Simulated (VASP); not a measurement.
OSZICAR of a VASP run on W₂C (space group P-3m1):

### OSZICAR
```
       N       E                     dE             d eps       ncg     rms          rms(c)
DAV:   1     0.296142447586E+03    0.29614E+03   -0.17060E+04  1608   0.156E+03
DAV:   2    -0.245371216587E+02   -0.32068E+03   -0.31192E+03  1692   0.475E+02
DAV:   3    -0.384934786517E+02   -0.13956E+02   -0.13254E+02  1988   0.923E+01
DAV:   4    -0.388413807340E+02   -0.34790E+00   -0.34300E+00  1964   0.129E+01
DAV:   5    -0.388506983203E+02   -0.93176E-02   -0.93076E-02  1948   0.173E+00    0.375E+01
DAV:   6    -0.352363069800E+02    0.36144E+01   -0.22143E+01  1972   0.301E+01    0.126E+01
DAV:   7    -0.350141787489E+02    0.22213E+00   -0.12906E+00  1864   0.868E+00    0.558E+00
DAV:   8    -0.349844704627E+02    0.29708E-01   -0.12448E-01  1800   0.284E+00    0.630E-01
DAV:   9    -0.349804866405E+02    0.39838E-02   -0.26383E-02  1992   0.131E+00    0.197E-01
DAV:  10    -0.349800970052E+02    0.38964E-03   -0.57195E-03  2052   0.615E-01    0.693E-02
DAV:  11    -0.349800335990E+02    0.63406E-04   -0.88153E-04  1808   0.180E-01    0.449E-02
DAV:  12    -0.349800233921E+02    0.10207E-04   -0.67074E-05  1836   0.555E-02    0.625E-03
DAV:  13    -0.349800234873E+02   -0.95220E-07   -0.77350E-06  1616   0.183E-02
   1 F= -.34980023E+02 E0= -.34976302E+02  d E =-.744267E-02
```

Question: Which electronic solver shows in the log?

Answer: It is blocked Davidson (ALGO = Normal, or the opening steps of other solvers). The INCAR had ALGO = Normal.

Question: Can the final energy be trusted as converged?

Answer: The calculation finished and met its thresholds. It stopped with EDIFF = 1E-6, NELM = 100 (PBE GGA, plane waves, VASP's PBE PAW potentials (set 64)).

The structure comes from a computed database's W2C entry; how it stands against other phases isn't given here. The cell was not relaxed at this level.
